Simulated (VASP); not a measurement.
# TcAu3 (Pm-3m) in VASP: relaxation of cell and atoms with PBEsol

Aim: the relaxation of cell and atoms of TcAu3 with PBEsol.

Everything below comes from runs of VASP 6.6.1. Logs are shortened: lines on timing, memory, paths and dates and some standing lists are left out, and cuts for length are marked.

## 1. The cell of the first run

Symmetry: Pm-3m, No. 221, cubic system. Conventional cell: a = 4.015 Å, b = 4.015 Å, c = 4.015 Å, α = 90.00°, β = 90.00°, γ = 90.00°. Tc (site symmetry m-3m) has 12 Au at 2.84 Å within 3.7 Å. Au (site symmetry 4/mmm) has 4 Tc at 2.84 Å and 8 Au at 2.84 Å within 3.7 Å.

## 2. Relaxation of cell and atoms, PBEsol

INCAR

```
PREC = Accurate
ENCUT = 500
EDIFF = 1E-7
ISMEAR = 0
SIGMA = 0.05
LREAL = F
LASPH = T
NELM = 120
ALGO = Normal
ISIF = 3
LWAVE = F
LCHARG = F
GGA = PS
IBRION = 2
NSW = 80
EDIFFG = -0.02
GGA_COMPAT = F
NELMIN = 4
```

KPOINTS

```
regular mesh
0
Gamma
  5 5 5
```

POSCAR

```
TcAu3
1.0
    4.0150000000      0.0000000000      0.0000000000
    0.0000000000      4.0150000000      0.0000000000
    0.0000000000      0.0000000000      4.0150000000
Tc Au
1 3
Direct
    0.0000000000      0.0000000000      0.0000000000
    0.0000000000      0.5000000000      0.5000000000
    0.5000000000      0.0000000000      0.5000000000
    0.5000000000      0.5000000000      0.0000000000
```

Potentials or basis: VASP PAW PBE potentials, release 64 (Tc_pv, Au).

Command:

```sh
$ cat potpaw_PBE.64/Tc_pv/POTCAR potpaw_PBE.64/Au/POTCAR > POTCAR
$ mpirun -np 1 vasp_std > vasp.out
```

OUTCAR:

```text
PREC = Accurate
   ENCUT = 500
   EDIFF = 1E-7
   ISMEAR = 0
   LREAL = F
   LASPH = T
   NELM = 120
   ISIF = 3
   GGA = PS
   IBRION = 2
   NSW = 80
   EDIFFG = -0.02
   NELMIN = 4

 ion  position               nearest neighbor table
   1  0.000  0.000  0.000-   2 2.84   3 2.84   4 2.84   2 2.84   3 2.84   2 2.84   4 2.84   2 2.84
                             3 2.84   4 2.84   3 2.84   4 2.84
   2  0.000  0.500  0.500-   1 2.84   3 2.84   4 2.84   1 2.84   4 2.84   1 2.84   3 2.84   1 2.84
                             3 2.84   4 2.84   4 2.84   3 2.84
   3  0.500  0.000  0.500-   1 2.84   2 2.84   4 2.84   1 2.84   4 2.84   2 2.84   4 2.84   4 2.84
                             1 2.84   2 2.84   1 2.84   2 2.84
   4  0.500  0.500  0.000-   1 2.84   2 2.84   3 2.84   2 2.84   3 2.84   1 2.84   3 2.84   3 2.84
                             1 2.84   2 2.84   2 2.84   1 2.84

  LATTYP: Found a simple cubic cell.
 ALAT       =     4.0150000000

  Lattice vectors:

 A1 = (   4.0150000000,   0.0000000000,   0.0000000000)
 A2 = (   0.0000000000,   4.0150000000,   0.0000000000)
 A3 = (   0.0000000000,   0.0000000000,   4.0150000000)

Analysis of symmetry for initial positions (statically):
=====================================================================
 Subroutine PRICEL returns:
 Original cell was already a primitive cell.

 Routine SETGRP: Setting up the symmetry group for a
 simple cubic supercell.

 Subroutine GETGRP returns: Found 48 space group operations
 (whereof 48 operations were pure point group operations)
 out of a pool of 48 trial point group operations.

The static configuration has the point symmetry O_h .

Analysis of symmetry for dynamics (positions and initial velocities):
=====================================================================
 Subroutine PRICEL returns:
 Original cell was already a primitive cell.

 Routine SETGRP: Setting up the symmetry group for a
 simple cubic supercell.

 Subroutine GETGRP returns: Found 48 space group operations
 (whereof 48 operations were pure point group operations)
 out of a pool of 48 trial point group operations.

The dynamic configuration has the point symmetry O_h .

 Subroutine INISYM returns: Found 48 space group operations
 (whereof 48 operations are pure point group operations),
 and found     1 'primitive' translations

----------------------------------------------------------------------------------------

                                     Primitive cell

  volume of cell :      64.7227

  direct lattice vectors                    reciprocal lattice vectors
     4.015000000  0.000000000  0.000000000     0.249066002  0.000000000  0.000000000
     0.000000000  4.015000000  0.000000000     0.000000000  0.249066002  0.000000000
     0.000000000  0.000000000  4.015000000     0.000000000  0.000000000  0.249066002

  length of vectors
     4.015000000  4.015000000  4.015000000     0.249066002  0.249066002  0.249066002

  position of ions in fractional coordinates (direct lattice)
     0.000000000  0.000000000  0.000000000
     0.000000000  0.500000000  0.500000000
     0.500000000  0.000000000  0.500000000
     0.500000000  0.500000000  0.000000000

  ion indices of the primitive-cell ions
   primitive index   ion index
                 1           1
                 2           2
                 3           3
                 4           4

----------------------------------------------------------------------------------------

 KPOINTS: regular mesh

Automatic generation of k-mesh.
 Grid dimensions read from file:
 generate k-points for:    5    5    5

 Generating k-lattice:

  Cartesian coordinates                     Fractional coordinates (reciprocal lattice)
     0.049813200  0.000000000  0.000000000     0.200000000  0.000000000  0.000000000
     0.000000000  0.049813200  0.000000000     0.000000000  0.200000000  0.000000000
     0.000000000  0.000000000  0.049813200     0.000000000  0.000000000  0.200000000

  Length of vectors
     0.049813200  0.049813200  0.049813200

  Shift w.r.t. Gamma in fractional coordinates (k-lattice)
     0.000000000  0.000000000  0.000000000

 Subroutine IBZKPT returns following result:
 ===========================================

 Found     10 irreducible k-points:

 Following reciprocal coordinates:
            Coordinates               Weight
  0.000000  0.000000  0.000000      1.000000
  0.200000  0.000000  0.000000      6.000000
  0.400000  0.000000  0.000000      6.000000
  0.200000  0.200000  0.000000     12.000000
  0.400000  0.200000  0.000000     24.000000
  0.400000  0.400000  0.000000     12.000000
  0.200000  0.200000  0.200000      8.000000
  0.400000  0.200000  0.200000     24.000000
  0.400000  0.400000  0.200000     24.000000
  0.400000  0.400000  0.400000      8.000000
   k-points           NKPTS =     10   k-points in BZ     NKDIM =     10   number of bands    NBANDS=     27
   number of dos      NEDOS =    301   number of ions     NIONS =      4
   total plane-waves  NPLWV =  27000
   dimension x,y,z NGX =    30 NGY =   30 NGZ =   30
   dimension x,y,z NGXF=    60 NGYF=   60 NGZF=   60
   ions per type =               1   3
   NGX,Y,Z   is equivalent  to a cutoff of  12.42, 12.42, 12.42 a.u.
   NGXF,Y,Z  is equivalent  to a cutoff of  24.84, 24.84, 24.84 a.u.
 SYSTEM =  unknown system
   PREC   = accura    normal or accurate (medium, high low for compatibility)
   ISTART =      0    job   : 0-new  1-cont  2-samecut
   ICHARG =      2    charge: 1-file 2-atom 10-const
   ISPIN  =      1    spin polarized calculation?
   LNONCOLLINEAR =      F non collinear calculations
   LSORBIT =      F    spin-orbit coupling
   LASPH  =      T    aspherical Exc in radial PAW
   ENCUT  =  500.0 eV  36.75 Ry    6.06 a.u.   7.32  7.32  7.32*2*pi/ulx,y,z
   NELM   =    120;   NELMIN=  4; NELMDL= -5     # of ELM steps
   EDIFF  = 0.1E-06   stopping-criterion for ELM
   LREAL  =      F    real-space projection
   EDIFFG = -.2E-01   stopping-criterion for IOM
   NSW    =     80    number of steps for IOM
   IBRION =      2    ionic relax: 0-MD 1-quasi-New 2-CG
   NFREE  =      1    steps in history (QN), initial steepest desc. (CG)
   ISIF   =      3    stress and relaxation
   ISYM   =      2    0-nonsym 1-usesym 2-fastsym
   POTIM  = 0.5000    time-step for ionic-motion
   TEBEG  =    0.0;   TEEND  =   0.0 temperature during run
   PSTRESS=    0.0 pullay stress
   NELECT =      46.0000    total number of electrons
   NUPDOWN=      -1.0000    fix difference up-down
   EMIN   =  10.00;   EMAX   =-10.00  energy-range for DOS
   EFERMI =   0.00;   METHOD = LEGACY
   ISMEAR =     0;   SIGMA  =   0.05  broadening in eV -4-tet -1-fermi 0-gaus
   EFERMI_NEDOS =   21; number of points for ismear=-14 and -15
   IALGO  =     38    algorithm
   IMIX   =      4    mixing-type and parameters
     AMIX     =   0.40;   BMIX     =  1.00
     AMIX_MAG =   1.60;   BMIX_MAG =  1.00
  volume/ion in A,a.u.               =      16.18       109.19
  Fermi-wavevector in a.u.,A,eV,Ry     =   1.460972  2.760837 29.040808  2.134439
  Thomas-Fermi vector in A             =   2.577359
   LORBIT       =      0    0 simple, 1 ext, 2 COOP (PROOUT), +10 PAW based schemes
   GGA     = PS    functional components
   LHFCALC =     F    Hartree Fock is set to
   AEXX    =    0.0000 exact exchange contribution
   IVDW    =     0    specifies the selected vdW correction
   LEPSILON=     F    determine dielectric tensor
   LRPA    =     F    only Hartree local field effects (RPA)
 conjugate gradient relaxation of ions
 non-spin polarized calculation
 Gauss-broadening in eV      SIGMA  =   0.05
  energy-cutoff  :      500.00
  volume of cell :       64.72
 maximum number of plane-waves:      1654
 NGX is ok and might be reduce to    30
   NGX = 15   NGY = 15   NGZ = 15

--------------------------------------- Ionic step        1  -------------------------------------------

 number of electron      46.0000017 magnetization

 Free energy of the ion-electron system (eV)
  ---------------------------------------------------
  ext. energy  EPLUGINS =         0.00000000
  ---------------------------------------------------
  free energy    TOTEN  =       -20.92895714 eV

  energy without entropy =      -20.92108042  energy(sigma->0) =      -20.92501878

 E-fermi :  10.1104     XC(G=0): -13.2065

 val. band max:       10.0959509457   @ k =   0.4000   0.4000   0.4000
 cond. band min:      10.1462091967   @ k =   0.4000   0.2000   0.2000
 fundamental gap:      0.0502582510
 Fermi energy:        10.1103639045

 k-point     1 :       0.0000    0.0000    0.0000
  band No.  band energies     occupation
      1     -28.3843      2.00000
      2     -28.3843      2.00000
      3     -28.3843      2.00000
      4       0.4871      2.00000
      5       3.0047      2.00000
      6       3.2304      2.00000
[... 19 lines left out ...]
     26      11.6570      0.00000
     27      11.6570      0.00000
[... 319 lines left out ...]
 VOLUME and BASIS-vectors are now :
 -----------------------------------------------------------------------------
  energy-cutoff  :      500.00
  volume of cell :       66.24
      direct lattice vectors                 reciprocal lattice vectors
     4.046208730  0.000000000 -0.000000000     0.247144937  0.000000000 -0.000000000
    -0.000000000  4.046208730  0.000000000    -0.000000000  0.247144937 -0.000000000
     0.000000000  0.000000000  4.046208730     0.000000000  0.000000000  0.247144937

 POSITION                                       TOTAL-FORCE (eV/Angst)
 -----------------------------------------------------------------------------------
      0.00000      0.00000      0.00000         0.000000     -0.000000      0.000000
     -0.00000      2.02310      2.02310        -0.000000     -0.000000      0.000000
      2.02310      0.00000      2.02310         0.000000      0.000000      0.000000
      2.02310      2.02310     -0.00000         0.000000     -0.000000      0.000000
 -----------------------------------------------------------------------------------
    total drift:                                0.000000      0.000000     -0.000000

  FREE ENERGIE OF THE ION-ELECTRON SYSTEM (eV)
  ---------------------------------------------------
  free  energy   TOTEN  =       -20.9216987724 eV

  energy  without entropy=      -20.9147036132  energy(sigma->0) =      -20.91820119

--------------------------------------- Ionic step        3  -------------------------------------------

 number of electron      46.0000015 magnetization

 Free energy of the ion-electron system (eV)
  ---------------------------------------------------
  ext. energy  EPLUGINS =         0.00000000
  ---------------------------------------------------
  free energy    TOTEN  =       -20.93142699 eV

  energy without entropy =      -20.92386106  energy(sigma->0) =      -20.92764403

 E-fermi :   9.9735     XC(G=0): -13.1606

 val. band max:        9.9563778082   @ k =   0.4000   0.4000   0.4000
 cond. band min:      10.0109897632   @ k =   0.4000   0.2000   0.2000
 fundamental gap:      0.0546119549
 Fermi energy:         9.9735357375

 k-point     1 :       0.0000    0.0000    0.0000
  band No.  band energies     occupation
      1     -28.5196      2.00000
      2     -28.5196      2.00000
      3     -28.5196      2.00000
      4       0.4327      2.00000
      5       2.9479      2.00000
      6       3.1694      2.00000
[... 19 lines left out ...]
     26      11.5368      0.00000
     27      11.5368      0.00000
[... 281 lines left out ...]
 VOLUME and BASIS-vectors are now :
 -----------------------------------------------------------------------------
  energy-cutoff  :      500.00
  volume of cell :       65.23
      direct lattice vectors                 reciprocal lattice vectors
     4.025385695  0.000000000 -0.000000000     0.248423400  0.000000000 -0.000000000
    -0.000000000  4.025385695  0.000000000    -0.000000000  0.248423400 -0.000000000
     0.000000000  0.000000000  4.025385695     0.000000000  0.000000000  0.248423400

 POSITION                                       TOTAL-FORCE (eV/Angst)
 -----------------------------------------------------------------------------------
      0.00000      0.00000      0.00000         0.000000     -0.000000      0.000000
     -0.00000      2.01269      2.01269        -0.000000      0.000000      0.000000
      2.01269      0.00000      2.01269         0.000000      0.000000      0.000000
      2.01269      2.01269     -0.00000         0.000000     -0.000000      0.000000
 -----------------------------------------------------------------------------------
    total drift:                                0.000000      0.000000     -0.000000

  FREE ENERGIE OF THE ION-ELECTRON SYSTEM (eV)
  ---------------------------------------------------
  free  energy   TOTEN  =       -20.9314269928 eV

  energy  without entropy=      -20.9238610603  energy(sigma->0) =      -20.92764403

 reached required accuracy - stopping structural energy minimisation
```

It took 1.7 min on 1 thread of Intel Xeon (Emerald Rapids), shared host; peak memory 0.18 GiB.

Results:

```yaml
Free_energy: -20.9314 eV
Relaxed_volume: 16.31 Å³/atom
Relaxed_cell: a = 4.025 Å, b = 4.025 Å, c = 4.025 Å, α = 90.00°, β = 90.00°, γ = 90.00°
Space_group_after_relaxing_to_0.1_Å: Pm-3m (No. 221)
Energy_gained_by_relaxing: 0.6 meV/atom
Ionic_steps: 3
Pressure_after_relaxing: 0.0 GPa
Band_gap_on_the_k_mesh: zero (bands 23 and 24 overlap by 1.49 eV)
```

The path:
```
step  energy change (eV)  largest force (eV/Å)  pressure (GPa)  volume (Å³)
   1              0.0000                0.0000            1.60        64.72
   2              0.0073                0.0000           -3.00        66.24
   3             -0.0025                0.0000            0.00        65.23
```

Final structure:
```
CELL_PARAMETERS angstrom
4.02539 0.00000 0.00000
0.00000 4.02539 0.00000
0.00000 0.00000 4.02539
ATOMIC_POSITIONS crystal
Tc 0.00000 0.00000 0.00000
Au 0.00000 0.50000 0.50000
Au 0.50000 0.00000 0.50000
Au 0.50000 0.50000 0.00000
```

Caveat: the PAW data sets were made with another functional, which shifts forces and pressure a little; spin-orbit coupling is left out, which moves the levels of the heavy elements.

The gap in the log of VASP goes by the Fermi energy; the results here count the filled bands.